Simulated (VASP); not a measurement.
Calculation: PBEsol GGA, VASP's PBE PAW potentials (set 64) (plane waves; VASP). For the alloy's cell: Run with 520 eV cut-off, 7×7×13 Γ-centred mesh, tetrahedra with Blöchl corrections, potentials Ti_sv N Hf_pv.

```
end member       E (eV/atom)  V (Å³/atom)  gap (eV)
---------------  -----------  -----------  --------
HfN (rock salt)     -11.4965        11.32      0.00
TiN (rock salt)     -10.3905         9.30      0.00
```

An ordered cell with a fraction 0.25 of the second end member relaxes to

```cif
data_Hf3N4Ti
_chemical_formula_sum 'Ti1 N4 Hf3'
_space_group_name_H-M_alt 'P 1'
_space_group_IT_number 1
_cell_length_a 6.26886
_cell_length_b 6.26886
_cell_length_c 3.13966
_cell_angle_alpha 59.945
_cell_angle_beta 59.945
_cell_angle_gamma 59.909
loop_
_space_group_symop_operation_xyz
  'x, y, z'
loop_
_atom_site_label
_atom_site_type_symbol
_atom_site_fract_x
_atom_site_fract_y
_atom_site_fract_z
_atom_site_occupancy
Ti1 Ti 0.00000 0.00000 0.00000 1
N1 N 0.24805 0.24805 0.50389 1
N2 N 0.24590 0.75410 0.50000 1
N3 N 0.75410 0.24590 0.50000 1
N4 N 0.75195 0.75195 0.49611 1
Hf1 Hf 0.00000 0.50000 0.00000 1
Hf2 Hf 0.50000 0.00000 0.00000 1
Hf3 Hf 0.50000 0.50000 0.00000 1
```

Unless said otherwise, spin-orbit coupling is left out, though it shifts the bands of the heavy elements here.

### Question
Estimate the mixing energy, the deviation from a linear volume and the gap.

### Answer
Its energy is -11.2026 eV/atom, so the mixing energy is 17 meV/atom. The volume of 10.89 Å³/atom lies +0.7 % from the linear mean. The cell is without a gap at this level.
